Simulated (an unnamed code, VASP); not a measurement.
## Si (generalised stacking fault on (111) of Si (shuffle set)) in two plane-wave programs

Aim: how closely do two programs agree when they are given the same cell, functional and k mesh? The cell is taken from a series of runs on this material, whose earlier steps may have relaxed, scaled, displaced or heated it; both programs get it as it stands.

Calculated with the unnamed code; plane waves, with VASP 6.6.1 beside it; PBE.

## (1) Set-up

The cell holds 16 atoms: 16 Si. Cell: a = 3.867 Å, b = 3.867 Å, c = 25.416 Å, α = 84.9°, β = 84.2°, γ = 60.0°. It derives from Si. 64 atoms of Si, stacked on (1 1 1); one fault a cell: the periodic image above is shifted rigidly by 0.645 A along the in-plane vector of length 3.867 A (<110> type); atoms relaxed along the normal alone with the MACE-MP-0b2 potential. Lattice constants are starting values near those of PBE. Folded to one surface cell (a quarter of the atoms). The structure's axis is c.

## (2) the unnamed code: single point, PBE, pair 1

The unnamed code runs on its default PAW (the set named soft_2) files.

A single point takes one fixed geometry, so differences don't come from the geometry; what else differs is listed under the comparison.

File input.yaml:

```yaml
crystal:
  lattice:
    - [3.86716, 0.0, 0.0]
    - [1.93358, 3.34906, 0.0]
    - [2.57811, 1.11635, 25.26023]
  atoms:
    - { symbol: Si, position: [0.85467, 0.90313, 0.29065] }
    - { symbol: Si, position: [0.50548, 0.55922, 0.32236] }
    - { symbol: Si, position: [0.45851, 0.5279, 0.4163] }
    - { symbol: Si, position: [0.10954, 0.18414, 0.4476] }
    - { symbol: Si, position: [0.0626, 0.15286, 0.54144] }
    - { symbol: Si, position: [0.71362, 0.80908, 0.57276] }
    - { symbol: Si, position: [0.6667, 0.77781, 0.6666] }
    - { symbol: Si, position: [0.31772, 0.43403, 0.6979] }
    - { symbol: Si, position: [0.2708, 0.40277, 0.79173] }
    - { symbol: Si, position: [0.92182, 0.05899, 0.82303] }
    - { symbol: Si, position: [0.8749, 0.02772, 0.91687] }
    - { symbol: Si, position: [0.52592, 0.68394, 0.94819] }
    - { symbol: Si, position: [0.47898, 0.65266, 0.04203] }
    - { symbol: Si, position: [0.13001, 0.3089, 0.07333] }
    - { symbol: Si, position: [0.08304, 0.27758, 0.16727] }
    - { symbol: Si, position: [0.73385, 0.93367, 0.19898] }
kpoints:
  mp_grid: { grid: [5, 5, 1] }
hamiltonian:
  xc: pbe
scf:
  occupations: { method: fermi_dirac, width: 0.025 }
output:
  forces: true
  stress: true
  populations: true
  dos:
    method: { smearing: { sigma: 0.08 } }
    de: 0.1
    projected: { site_lists: { Si: [Si] } }
  eigenvalues: true
  write_density: true
  write_potential: true
  volumetric_format: npy
```

The run is started by

```sh
$ dft run input.yaml --threads 4 --pin off --max-ram 8192MiB --backend cpu --events-out ev --progress --plain --runs-dir out
```

Numbers of over 12 decimals in the logs are rounded to 6 here.

The program printed:

```text
Engine: dft, x86_64-unknown-linux-gnu
Pseudopotentials: kind: paw
Pseudopotential: Si, paw, valence charge 4, recommended cutoff 420 eV (normal), Si.paw
Functional definition: PBE
  parameter kappa = 0.804
  parameter beta = 0.066725
  exchange = pbe_x(kappa = kappa, mu = beta*pi^2/3)
  correlation = pbe_c(beta = beta)
Crystal: 16 atoms, lattice volume = 327.154 Å³
Basis set: ecut = 420 eV, 6459 PW (Γ), exchange–correlation on 54×54×360 points (8 copies of the dense FFT grid, shifted against one another)
Bands: 48, of which v1, the nominal top of the filled ones, is band 32 counted from 1 (31 counted from 0)
Symmetry: 2 space group operations
Space group: P-1 (ITA 2), of the structure as read, at distance tolerance 6.9e-5 Å
k-points: 13 of 25
Non-local potential: Si, projectors of the file, l = 0: 2, l = 1: 2, l = 2: 2
PAW form: soft (Blöchl's): semilocal exchange-correlation on the pseudo side does not see the compensation charge
PAW one-centre angular grid: Si, 110 points (default); XC on 64 Gauss nodes
Initial density: superposition of atomic densities (neutral atoms: chi_scale 0, normalization atom), corrected by the library's trained network
Initial wavefunctions: pseudopotential atomic-orbital guess
Functional: x = pbe(κ = 0.804, μ = 0.219515), c = pbe(β = 0.066725)
SCF iter   1: F=—  HF=-10172.495254 eV  |F-HF|=—  |Δ(HF+E_count)|=         —  Δρ=1.11e-3  dr2=2.94e-3  ethr=1.77e-3  ⟨swp⟩=7.8  Hψ=3344  notcnv=0  defer=13
preconditioner: auto → Resta (q_TF=auto, 2.079 Å⁻¹)  ε∞=5.4  [insulator: Δε(μ)=0.285 eV  Ē_g=7.807 eV  σ=0.025 eV  W_gap=0.99  n_scr=60 (ndim 8)  ℏωp=16.4 eV  f_vac=0.000  D(μ)=0.03/eV (n_scr^D=0)  ε∞_Penn≈5.4]
SCF iter   2: F=—  HF=-10172.497225 eV  |F-HF|=—  |Δ(HF+E_count)|=   1.97e-3  Δρ=6.04e-4  dr2=9.12e-4  ethr=4.60e-6  ⟨swp⟩=2.2  Hψ=1115  notcnv=0  defer=69
SCF iter   3: F=—  HF=-10172.497658 eV  |F-HF|=—  |Δ(HF+E_count)|=   4.33e-4  Δρ=9.94e-5  dr2=2.47e-5  ethr=1.42e-6  ⟨swp⟩=2.4  Hψ=906  notcnv=0  defer=69
SCF iter   4: F=—  HF=-10172.497688 eV  |F-HF|=—  |Δ(HF+E_count)|=   2.96e-5  Δρ=3.77e-5  dr2=4.28e-6  ethr=3.85e-8  ⟨swp⟩=2.8  Hψ=942  notcnv=0  defer=69
iter 5 did not close the SCF: its close was put off for the readings that it lacked (scf_convergence_deferred on its scf_iter line)
SCF iter   5: F=-10172.497690 eV  HF=-10172.497690 eV  |F-HF|=4.23e-8  |Δ(HF+E_count)|=   2.20e-6  Δρ=4.02e-6  dr2=6.72e-8  ethr=6.69e-9  ⟨swp⟩=2.0  Hψ=893  notcnv=0  defer=69
SCF iter   6: F=-10172.497690 eV  HF=-10172.497690 eV  |F-HF|=2.90e-9  |Δ(HF+E_count)|=   5.80e-8  Δρ=1.29e-6  dr2=5.56e-9  ethr=1.05e-10  ⟨swp⟩=16.2  Hψ=4843  notcnv=0
SCF 1 converged in 6 iterations: F = -10172.497690 eV  dr2 = 5.56e-9
  greatest PAW one-centre occupation: 0.632 electrons in one spin orbital (limit 2), on the Si atom at site 14 (counted from 0), in its partial waves of l = 0
SCF converged after 6 iterations
Free energy (F): -10172.497690 eV
Harris-Foulkes:  -10172.497690 eV  (|F-HF|=2.90e-9)
Internal energy: -10172.497553 eV  (E = F + TS)
E sigma→0 (E₀):  -10172.497622 eV
Entropy (-TS):   -0.000137 eV (-0.009 meV/atom)
Fermi energy:    6.317012 eV
--- Per-component energies (eV) ---
  E_band       = 65.727599
  E_kinetic    = 641.543294
  E_local      = -446.954861  (includes V_loc(G=0)·N_el)
  E_nonlocal   = 413.553140
  E_hartree    = 121.043238
  E_xc         = -880.798809
  E_vxc        = -745.031330  (∫ρ·V_xc dr)
  E_paw        = -8204.305093  (= ΣΔE_a)
  E_vpaw       = -39.468829  (= ΣTr[D̂ρ^β])
  E_aug_tail   = 0.000102  (compensation charges beyond the density's cutoff)
  E_ewald      = -1816.578564
  E_smearing   = -0.000137  (= −TS)
  E_closure    = 0.000000  (closes the sum)
  Σ components = -10172.497690   (vs F -10172.497690, Δ=0.00e0)
--- Forces (eV/Å), atoms counted from 1 ---
  atom   1  Si    -0.65911217     0.03687004    -0.02830261
  atom   2  Si     0.15642208    -0.04160851     0.01755728
  atom   3  Si    -0.15300909    -0.01121876    -0.00024832
  atom   4  Si     0.02559903    -0.00054315    -0.00751704
  atom   5  Si    -0.02904791    -0.00191277     0.01112310
  atom   6  Si     0.00655196     0.00041080    -0.00877100
  atom   7  Si    -0.00667539    -0.00083264     0.00513878
  atom   8  Si     0.00257737     0.00057861    -0.00727243
  atom   9  Si    -0.00257737    -0.00057861     0.00727243
  atom  10  Si     0.00667539     0.00083264    -0.00513878
  atom  11  Si    -0.00655196    -0.00041080     0.00877100
  atom  12  Si     0.02904791     0.00191277    -0.01112310
  atom  13  Si    -0.02559903     0.00054315     0.00751704
  atom  14  Si     0.15300909     0.01121876     0.00024832
  atom  15  Si    -0.15642208     0.04160851    -0.01755728
  atom  16  Si     0.65911217    -0.03687004     0.02830261
  max |Σ_I F_I| component: 3.47e-18 eV/Å
--- Stress (GPa, compression-positive) ---
        0.009174       0.022052      -1.207305
        0.022052       0.322452      -0.104123
       -1.207305      -0.104124      -0.506996
  P = ⅓ Tr σ = -0.0585 GPa (-0.585 kbar)
--- Band table (eV; the first three rows and the last of 13) ---
  k-point 0: bands = [... 28 lower, 5.7655, 5.9505, 6.0111, 6.1855, 7.4922, 7.6142, 7.6169, 7.9542, ... 12 higher]
  k-point 1: bands = [... 28 lower, 5.1274, 5.2610, 5.4283, 5.6246, 7.5138, 7.6978, 7.8537, 8.0044, ... 12 higher]
  k-point 2: bands = [... 28 lower, 4.3280, 4.6902, 4.8378, 5.0788, 6.6549, 6.9487, 7.2415, 7.2980, ... 12 higher]
  k-point 12: bands = [... 28 lower, 3.8843, 4.0998, 4.3192, 4.6096, 6.9217, 7.4346, 8.1712, 8.3990, ... 12 higher]
--- Löwdin populations: 16 sites ---
  site symbol       q [e]
     0     Si      3.9697
     1     Si      3.9543
     2     Si      3.9651
     3     Si      3.9630
     4     Si      3.9633
     5     Si      3.9634
     6     Si      3.9633
     7     Si      3.9633
     8     Si      3.9633
     9     Si      3.9633
    10     Si      3.9634
    11     Si      3.9633
    12     Si      3.9630
    13     Si      3.9651
    14     Si      3.9543
    15     Si      3.9697
  spilling = 0.009205 (of n_electrons = 64.000000)
```

The job ended after 3.8 s (4 threads of Intel Xeon Platinum 8488C (Sapphire Rapids), shared host; peak memory 0.89 GiB).

The column dr2 measures how far the density is from self-consistency, as an energy; F and HF (Harris–Foulkes) agree once it is small.

## (3) VASP: single point, PBE, pair 1

The same cell, functional, mesh and smearing now go to VASP, with its own data sets.

Lines of VASP's logs that name or quote its potential files are left out.

File INCAR:

```
SYSTEM = Si
PREC = Accurate
ENCUT = 500
EDIFF = 1E-06
NELM = 120
ISMEAR = -1
SIGMA = 0.025
LREAL = .FALSE.
ALGO = Normal
GGA = PE
NBANDS = 48
LORBIT = 11
LWAVE = .FALSE.
LCHARG = .FALSE.
ISIF = 2
LASPH = .TRUE.
GGA_COMPAT = .FALSE.
EFERMI = MIDGAP
KPAR = 4
```

File POSCAR:

```
Si
1.0
    3.8671600000      0.0000000000      0.0000000000
    1.9335800000      3.3490600000      0.0000000000
    2.5781100000      1.1163500000     25.2602300000
Si
16
Direct
    0.8546700000      0.9031300000      0.2906500000
    0.5054800000      0.5592200000      0.3223600000
    0.4585100000      0.5279000000      0.4163000000
    0.1095400000      0.1841400000      0.4476000000
    0.0626000000      0.1528600000      0.5414400000
    0.7136200000      0.8090800000      0.5727600000
    0.6667000000      0.7778100000      0.6666000000
    0.3177200000      0.4340300000      0.6979000000
    0.2708000000      0.4027700000      0.7917300000
    0.9218200000      0.0589900000      0.8230300000
    0.8749000000      0.0277200000      0.9168700000
    0.5259200000      0.6839400000      0.9481900000
    0.4789800000      0.6526600000      0.0420300000
    0.1300100000      0.3089000000      0.0733300000
    0.0830400000      0.2775800000      0.1672700000
    0.7338500000      0.9336700000      0.1989800000
```

File KPOINTS:

```
Automatic mesh
0
Gamma
5 5 1
0 0 0
```

Potentials, in the order of the species: Si (PBE family, release 64).

The run is started by

```sh
$ mpirun -np 4 vasp_std
```

The program printed:

```text
[banner, memory and clock lines left out]
running    4 mpi-ranks, on    1 nodes
 distrk:  each k-point on    1 cores,    4 groups
 distr:  one band on    1 cores,    1 groups

 POSCAR found type information on POSCAR Si
 POSCAR found :  1 types and      16 ions
 LDA part: xc-table for (Slater+PW92), standard interpolation
 POSCAR, INCAR and KPOINTS ok, starting setup
 FFT: planning ... GRIDC
 FFT: planning ... GRID_SOFT
 FFT: planning ... GRID
 WAVECAR not read
 entering main loop
       N       E                     dE             d eps       ncg     rms          rms(c)
DAV:   1     0.145245444002E+03    0.14525E+03   -0.23589E+04  1248   0.107E+03
DAV:   2    -0.748511755140E+02   -0.22010E+03   -0.20594E+03  1552   0.161E+02
DAV:   3    -0.874463531013E+02   -0.12595E+02   -0.12399E+02  1624   0.348E+01
DAV:   4    -0.877019897869E+02   -0.25564E+00   -0.25464E+00  1584   0.615E+00
DAV:   5    -0.877088493891E+02   -0.68596E-02   -0.68514E-02  1592   0.913E-01    0.134E+01
DAV:   6    -0.867573129491E+02    0.95154E+00   -0.48118E-01  1520   0.199E+00    0.821E+00
DAV:   7    -0.863248887929E+02    0.43242E+00   -0.10825E+00  1424   0.307E+00    0.515E-01
DAV:   8    -0.863299340953E+02   -0.50453E-02   -0.62966E-02  1504   0.824E-01    0.242E-01
DAV:   9    -0.863321874870E+02   -0.22534E-02   -0.27721E-03  1592   0.190E-01    0.168E-01
DAV:  10    -0.863331707167E+02   -0.98323E-03   -0.54220E-04  1488   0.832E-02    0.596E-02
DAV:  11    -0.863334393193E+02   -0.26860E-03   -0.32207E-04  1448   0.653E-02    0.150E-02
DAV:  12    -0.863334433035E+02   -0.39842E-05   -0.85932E-06  1632   0.103E-02    0.112E-02
DAV:  13    -0.863334492640E+02   -0.59605E-05   -0.11985E-05  1456   0.125E-02    0.300E-03
DAV:  14    -0.863334495084E+02   -0.24447E-06   -0.24054E-07   968   0.192E-03
   1 F= -.86333450E+02 E0= -.86333383E+02  d E =-.133391E-03
```

Hardware: 4 MPI ranks of Intel Xeon Platinum 8488C (Sapphire Rapids), shared host.

From OUTCAR (step 3):

```text
ion  position               nearest neighbor table
   1  0.855  0.903  0.291-   2 2.37   2 2.37   2 2.37  16 2.40
   2  0.505  0.559  0.322-   1 2.37   1 2.37   1 2.37   3 2.37
   3  0.459  0.528  0.416-   4 2.37   4 2.37   4 2.37   2 2.37
   4  0.110  0.184  0.448-   3 2.37   3 2.37   3 2.37   5 2.37
   5  0.063  0.153  0.541-   6 2.37   6 2.37   6 2.37   4 2.37
   6  0.714  0.809  0.573-   5 2.37   5 2.37   5 2.37   7 2.37
   7  0.667  0.778  0.667-   8 2.37   8 2.37   8 2.37   6 2.37
   8  0.318  0.434  0.698-   7 2.37   7 2.37   7 2.37   9 2.37
   9  0.271  0.403  0.792-  10 2.37  10 2.37  10 2.37   8 2.37
  10  0.922  0.059  0.823-   9 2.37   9 2.37   9 2.37  11 2.37
  11  0.875  0.028  0.917-  12 2.37  12 2.37  12 2.37  10 2.37
  12  0.526  0.684  0.948-  11 2.37  11 2.37  11 2.37  13 2.37
  13  0.479  0.653  0.042-  14 2.37  14 2.37  14 2.37  12 2.37
  14  0.130  0.309  0.073-  13 2.37  13 2.37  13 2.37  15 2.37
  15  0.083  0.278  0.167-  16 2.37  16 2.37  16 2.37  14 2.37
  16  0.734  0.934  0.199-  15 2.37  15 2.37  15 2.37   1 2.40

  LATTYP: Found a triclinic cell.
 ALAT       =     3.8671600000
 B/A-ratio  =     1.0000002686
 C/A-ratio  =     6.5722600961
 COS(alpha) =     0.0126797035
 COS(beta)  =     0.1014365711
 COS(gamma) =     0.4999998657

 Subroutine GETGRP returns: Found  2 space group operations
 (whereof  1 operations were pure point group operations)

The static configuration has the point symmetry C_1 .
 The point group associated with its full space group is S_2 .

 Found     13 irreducible k-points:

   k-points           NKPTS =     13   k-points in BZ     NKDIM =     13   number of bands    NBANDS=     48

   dimension x,y,z NGX =    28 NGY =   28 NGZ =  192
   dimension x,y,z NGXF=    56 NGYF=   56 NGZF=  384

   ENCUT  =  500.0 eV  36.75 Ry    6.06 a.u.   7.05  7.05 46.34*2*pi/ulx,y,z

   NELECT =      64.0000    total number of electrons

 k-points in reciprocal lattice and weights: Automatic mesh
   0.00000000  0.00000000  0.00000000       0.040
   0.20000000  0.00000000  0.00000000       0.080
   0.40000000  0.00000000  0.00000000       0.080
   0.00000000  0.20000000  0.00000000       0.080
   0.20000000  0.20000000  0.00000000       0.080
   0.40000000  0.20000000 -0.00000000       0.080
  -0.40000000  0.20000000  0.00000000       0.080
  -0.20000000  0.20000000  0.00000000       0.080
   0.00000000  0.40000000  0.00000000       0.080
   0.20000000  0.40000000  0.00000000       0.080
   0.40000000  0.40000000  0.00000000       0.080
  -0.40000000  0.40000000 -0.00000000       0.080
  -0.20000000  0.40000000  0.00000000       0.080

 average (electrostatic) potential at core
       1 -83.5266       2 -83.5148       3 -83.4622       4 -83.4679       5 -83.4647
       6 -83.4645       7 -83.4649       8 -83.4649       9 -83.4649      10 -83.4649
      11 -83.4645      12 -83.4647      13 -83.4679      14 -83.4622      15 -83.5148
      16 -83.5266

 E-fermi :   5.9231

 k-point     1 :       0.0000    0.0000    0.0000
  band No.  band energies     occupation
    ...
     28       5.3627      2.00000
     29       5.3707      2.00000
     30       5.5552      2.00000
     31       5.6159      1.99999
     32       5.7908      1.98997
     33       7.1017      0.00000
     34       7.2238      0.00000
     35       7.2265      0.00000
     36       7.5642      0.00000
     37       7.5796      0.00000
    ...

 k-point     2 :       0.2000    0.0000    0.0000
  band No.  band energies     occupation
    ...
     28       4.6450      2.00000
     29       4.7821      2.00000
     30       4.8777      2.00000
     31       5.0642      2.00000
     32       5.2422      2.00000
     33       6.9719      0.00000
     34       7.2238      0.00000
     35       7.4341      0.00000
     36       7.6002      0.00000
     37       7.9859      0.00000
    ...

 k-point     3 :       0.4000    0.0000    0.0000
  band No.  band energies     occupation
    ...
     28       3.8291      2.00000
     29       3.9465      2.00000
     30       4.3748      2.00000
     31       4.4546      2.00000
     32       4.7428      2.00000
     33       6.0727      0.00502
     34       6.5328      0.00000
     35       6.7718      0.00000
     36       6.8790      0.00000
     37       6.9479      0.00000
    ...

  Total       -0.1467815      0.4955404     -1.1950143      0.0552608     -0.2124454     -2.4780102
  in kB       -0.7188354      2.4268182     -5.8523640      0.2706296     -1.0404125    -12.1356015
  external PRESSURE =      -1.3814604 kB  Pullay stress =       0.0000000 kB

  energy-cutoff  :      500.00
  volume of cell :      327.15
      direct lattice vectors                 reciprocal lattice vectors
     3.867160000  0.000000000  0.000000000     0.258587697 -0.149295623 -0.019794015
     1.933580000  3.349060000  0.000000000     0.000000000  0.298591246 -0.013195934
     2.578110000  1.116350000 25.260230000     0.000000000  0.000000000  0.039587921

 POSITION                                       TOTAL-FORCE (eV/Angst)
 -----------------------------------------------------------------------------------
      5.80075      3.34910      7.34189        -0.661355      0.037236     -0.026281
      3.86715      2.23273      8.14289         0.156072     -0.041804      0.016820
      3.86714      2.23271     10.51583        -0.153315     -0.011190     -0.000030
      1.93362      1.11637     11.30648         0.025486     -0.000544     -0.007631
      1.93354      1.11637     13.67690        -0.029097     -0.001892      0.011175
      5.80074      3.34906     14.46805         0.006532      0.000394     -0.008860
      5.80076      3.34909     16.83847        -0.006678     -0.000813      0.005219
      3.86717      2.23269     17.62911         0.002567      0.000558     -0.007304
      3.86718      2.23275     19.99928        -0.002567     -0.000558      0.007304
      5.80075      1.11635     20.78993         0.006678      0.000813     -0.005219
      5.80077      1.11638     23.16035        -0.006532     -0.000394      0.008860
      5.80081      3.34907     23.95150         0.029097      0.001892     -0.011175
      3.22262      2.23272      1.06169        -0.025486      0.000544      0.007631
      1.28911      1.11639      1.85233         0.153315      0.011190      0.000030
      1.28909      1.11636      4.22528        -0.156072      0.041804     -0.016820
      5.15623      3.34905      5.02628         0.661355     -0.037236      0.026281
 -----------------------------------------------------------------------------------
    total drift:                               -0.000000      0.000000     -0.000000

  FREE ENERGIE OF THE ION-ELECTRON SYSTEM (eV)
  ---------------------------------------------------
  free  energy   TOTEN  =       -86.3334495084 eV

  energy  without entropy=      -86.3333161176  energy(sigma->0) =      -86.33338281

 total charge
# of ion       s       p       d       tot
------------------------------------------
    1        0.749   0.920   0.000   1.670
    2        0.751   0.922   0.000   1.673
    3        0.749   0.930   0.000   1.679
    4        0.748   0.930   0.000   1.679
    5        0.748   0.930   0.000   1.679
    6        0.748   0.931   0.000   1.679
    7        0.748   0.931   0.000   1.679
    8        0.748   0.931   0.000   1.679
    9        0.748   0.931   0.000   1.679
   10        0.748   0.931   0.000   1.679
   11        0.748   0.931   0.000   1.679
   12        0.748   0.930   0.000   1.679
   13        0.748   0.930   0.000   1.679
   14        0.749   0.930   0.000   1.679
   15        0.751   0.922   0.000   1.673
   16        0.749   0.920   0.000   1.670
--------------------------------------------------
tot         11.980  14.849   0.000  26.830

[... 3 further parts left out ...]
```

The run ends at a pressure of -0.14 GPa, with forces up to 0.66 eV/Å.

## (4) Differences

Known differences besides the potentials themselves: the cutoff is 420 eV in the unnamed code and 500 eV in VASP. Total energies have different zeros and are not compared.

Both answers:

| quantity | unnamed code | VASP | difference |
| --- | --- | --- | --- |
| pressure (GPa) | -0.06 | -0.14 | +0.08 |
| gap on the k mesh (eV) | 0.280 | 0.282 | -0.001 |

Forces on 7 of the 16 atoms, those with the largest forces and the largest differences (eV/Å; atoms numbered as in POSCAR):

| atom | unnamed code x, y, z | VASP x, y, z |
| --- | --- | --- |
| Si1 | -0.659, 0.037, -0.028 | -0.661, 0.037, -0.026 |
| Si2 | 0.156, -0.042, 0.018 | 0.156, -0.042, 0.017 |
| Si3 | -0.153, -0.011, 0.000 | -0.153, -0.011, 0.000 |
| Si12 | 0.029, 0.002, -0.011 | 0.029, 0.002, -0.011 |
| Si14 | 0.153, 0.011, 0.000 | 0.153, 0.011, 0.000 |
| Si15 | -0.156, 0.042, -0.018 | -0.156, 0.042, -0.017 |
| Si16 | 0.659, -0.037, 0.028 | 0.661, -0.037, 0.026 |

The forces differ by 0.7 meV/Å r.m.s., which is 0.5 % of the r.m.s. force of 0.143 eV/Å (both taken over all components). A gap on the mesh is an upper bound, since the band edges may lie between its points.

(Part 1 of 2 ends here.)

[Lines on the potential files, build, host, timing and source positions are cut from VASP's logs without a mark.]

[Logs are printed without paths, hosts, clocks, repeated set-up lines and the standing remarks that a program may print on its own settings, such as how far it seeks lower states.]

[Hosts, paths, dates, database ids (printed as entryN), source tags and the programs' standing remarks are cut or masked in the printed files.]

[VASP runs that did not converge can be left out without a line of their own.]
